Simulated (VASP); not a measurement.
OSZICAR of a VASP run on V3Si (space group Pm-3n):

**OSZICAR**
```
       N       E                     dE             d eps       ncg     rms          rms(c)
DAV:   1     0.116965359718E+04    0.11697E+04   -0.43648E+04  4680   0.142E+03
DAV:   2    -0.814587569993E+01   -0.11778E+04   -0.11448E+04  4560   0.529E+02
DAV:   3    -0.729634045464E+02   -0.64818E+02   -0.62301E+02  5720   0.134E+02
DAV:   4    -0.746628461069E+02   -0.16994E+01   -0.16819E+01  5567   0.206E+01
DAV:   5    -0.746933728443E+02   -0.30527E-01   -0.30493E-01  5463   0.297E+00    0.541E+01
DAV:   6    -0.682569334308E+02    0.64364E+01   -0.72204E+01  5179   0.445E+01    0.102E+01
DAV:   7    -0.685536607942E+02   -0.29673E+00   -0.40492E+00  5259   0.104E+01    0.853E+00
DAV:   8    -0.685435872455E+02    0.10074E-01   -0.18739E-01  5415   0.176E+00    0.378E+00
DAV:   9    -0.685097141567E+02    0.33873E-01   -0.84902E-02  5323   0.117E+00    0.693E-01
DAV:  10    -0.685101042355E+02   -0.39008E-03   -0.98231E-03  5468   0.501E-01    0.305E-01
DAV:  11    -0.685101355400E+02   -0.31304E-04   -0.71267E-04  5919   0.153E-01    0.157E-01
DAV:  12    -0.685101843413E+02   -0.48801E-04   -0.80718E-05  5539   0.569E-02    0.610E-02
DAV:  13    -0.685101849625E+02   -0.62119E-06   -0.21001E-05  4437   0.189E-02    0.221E-02
DAV:  14    -0.685101813540E+02    0.36085E-05   -0.44057E-06  4485   0.116E-02    0.812E-03
DAV:  15    -0.685101803792E+02    0.97472E-06   -0.46469E-07  3115   0.483E-03
   1 F= -.68510180E+02 E0= -.68509449E+02  d E =-.685102E+02  mag=     1.4307
       N       E                     dE             d eps       ncg     rms          rms(c)
DAV:   1    -0.685277134006E+02   -0.17532E-01   -0.38574E-01  4706   0.470E+00    0.148E+00
DAV:   2    -0.685111231113E+02    0.16590E-01   -0.13613E-01  4767   0.210E+00    0.373E-01
DAV:   3    -0.685102490689E+02    0.87404E-03   -0.43974E-03  4796   0.354E-01    0.147E-01
DAV:   4    -0.685100816275E+02    0.16744E-03   -0.15967E-03  4985   0.108E-01    0.463E-02
DAV:   5    -0.685100575966E+02    0.24031E-04   -0.12993E-04  5334   0.495E-02    0.329E-02
DAV:   6    -0.685100559866E+02    0.16101E-05   -0.15351E-05  4625   0.140E-02    0.198E-02
DAV:   7    -0.685100566378E+02   -0.65119E-06   -0.21018E-06  3233   0.835E-03
   2 F= -.68510057E+02 E0= -.68509330E+02  d E =0.123741E-03  mag=     1.4268
       N       E                     dE             d eps       ncg     rms          rms(c)
DAV:   1    -0.685165912224E+02   -0.65352E-02   -0.13681E-01  4712   0.280E+00    0.873E-01
DAV:   2    -0.685107144138E+02    0.58768E-02   -0.48917E-02  4778   0.126E+00    0.223E-01
DAV:   3    -0.685103903372E+02    0.32408E-03   -0.16250E-03  4775   0.214E-01    0.864E-02
DAV:   4    -0.685103273429E+02    0.62994E-04   -0.57376E-04  4930   0.647E-02    0.280E-02
DAV:   5    -0.685103167747E+02    0.10568E-04   -0.47833E-05  4883   0.305E-02    0.194E-02
DAV:   6    -0.685103149881E+02    0.17866E-05   -0.55922E-06  4296   0.871E-03    0.118E-02
DAV:   7    -0.685103149538E+02    0.34239E-07   -0.70925E-07  2515   0.518E-03
   3 F= -.68510315E+02 E0= -.68509602E+02  d E =-.134575E-03  mag=     1.4333
```

**Question.** Which electronic solver shows in the log?

**Answer.** It is blocked Davidson (ALGO = Normal, or the opening steps of other solvers). The INCAR had ALGO = Normal.

**Question.** How was spin treated?

**Answer.** Collinear spin (ISPIN = 2): the summary line carries one mag value, 1.43 μB in the cell. Real V3Si is a superconductor without magnetic order, so this small ferromagnetic moment belongs to the calculation (PBE, 6×6×6 k-mesh, 0.1 eV smearing), not to the material.

**Question.** Can the final energy be trusted as converged?

**Answer.** Self-consistency was reached, but the log doesn't test the k-mesh or compare with a non-magnetic state. It stopped with EDIFF = 1E-6, NELM = 100, NSW = 60 and EDIFFG = -0.02 after 3 ionic steps (PBE GGA, plane waves, VASP's PBE PAW potentials (set 64)). The run has a spin-polarised start.

The structure comes from a computed database's V3Si entry (Pm-3n); how it stands against other phases isn't given here. This run relaxes it. Symmetry was kept, so distortions that lower it aren't found. The start is the result of an earlier pass.
